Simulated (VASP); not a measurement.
AlCr₂C (sg194): computed properties

Calculation: PBE GGA, VASP's PBE PAW potentials (set 64) (plane waves; VASP).

| Property | Value |
|---|---|
| space group | P6_3/mmc (194) |
| cell | a = b = 2.840 Å, c = 12.693 Å, α = β = 90.00°, γ = 120.00° |
| volume per atom | 11.08 Å^3/atom |
| band gap (over mesh and band path) | none (metal, semimetal or under 0.01 eV) |
| density | 5.36 g/cm³ |

```
CELL_PARAMETERS angstrom
      1.41998    -2.45948     0.00000
      1.41998     2.45948     0.00000
      0.00000     0.00000    12.69331
ATOMIC_POSITIONS crystal
  Al 0.33333 0.66667 0.75000
  Al 0.66667 0.33333 0.25000
  Cr 0.33333 0.66667 0.08459
  Cr 0.66667 0.33333 0.58459
  Cr 0.66667 0.33333 0.91541
  Cr 0.33333 0.66667 0.41541
  C  0.00000 0.00000 0.00000
  C  0.00000 0.00000 0.50000
```

The compound is AlCr2C in the sg194 structure. It was relaxed first. No magnetic moments were set, so magnetic order on Cr, which could change the cell slightly, wasn't tested. Symmetry was kept, so distortions that lower it aren't found.
